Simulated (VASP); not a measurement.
All values below come from PBE GGA, VASP's PBE PAW potentials (set 64) (plane waves; VASP).

Input for VASP

**INCAR**
```
LREAL = .FALSE.   # projection in real space or not
GGA = PE   # PBE
PSTRESS = 300   # kbar
LCHARG = .FALSE.
IBRION = 2   # conjugate gradients
SIGMA = 0.05
NSW = 40   # most ionic steps
ISIF = 3   # ions, shape and volume
NELM = 100   # most electronic steps
PREC = Accurate
LMAXMIX = 4
LASPH = .TRUE.   # aspherical one-centre terms
EDIFFG = -0.02
ENCUT = 500
ISMEAR = 0
EDIFF = 1E-6   # SCF stop (eV)
LWAVE = .FALSE.
ALGO = Normal   # blocked Davidson
SYSTEM = MoSe2
```

File KPOINTS:
```
Automatic
0
gamma
  8 8 2
```

POSCAR:
```
MoSe2
1
    1.5449117524    -2.6758709215     0.0000000000
    1.5449117524     2.6758709215    -0.0000000000
    0.0000000000    -0.0000000000    11.5717061356
Mo Se
2 4
Direct
  0.3333330000   0.6666670000   0.2500000000
  0.6666670000   0.3333330000   0.7500000000
  0.3333330000   0.6666670000   0.8962876977
  0.6666670000   0.3333330000   0.3962876977
  0.6666670000   0.3333330000   0.1037123023
  0.3333330000   0.6666670000   0.6037123023
```

POTCAR, in this order: Mo_sv Se (PBE.64 set). Program: vasp_std.

Without a dispersion term in the relaxation, distances and binding between the weakly bound layers, chains or molecules are unreliable, and so is what depends on them.

**Question.** What does the run give for the energy per atom (σ→0), without the pressure–volume term?

**Answer.** 
```json
{
 "energy per atom (σ→0)": "-6.301 eV/atom"
}
```

### OSZICAR
```
...
DAV:   8    -0.378028972959E+02    0.31726E+00   -0.16183E+00  1503   0.651E+00    0.193E+00
DAV:   9    -0.378094602551E+02   -0.65630E-02   -0.85011E-02  1510   0.147E+00    0.112E+00
DAV:  10    -0.378051535931E+02    0.43067E-02   -0.27815E-02  1536   0.101E+00    0.123E-01
DAV:  11    -0.378052213773E+02   -0.67784E-04   -0.87731E-04  1493   0.182E-01    0.294E-02
DAV:  12    -0.378052109026E+02    0.10475E-04   -0.88103E-05  1550   0.536E-02    0.253E-02
DAV:  13    -0.378052148647E+02   -0.39621E-05   -0.11960E-05  1491   0.192E-02    0.476E-03
DAV:  14    -0.378052147152E+02    0.14949E-06   -0.65522E-07   928   0.505E-03
   1 F= -.19890624E+02 E0= -.19890466E+02  d E =-.198906E+02
```

The compound is MoSe2 in the 2H layered structure. It was relaxed first under an external pressure of 30 GPa.
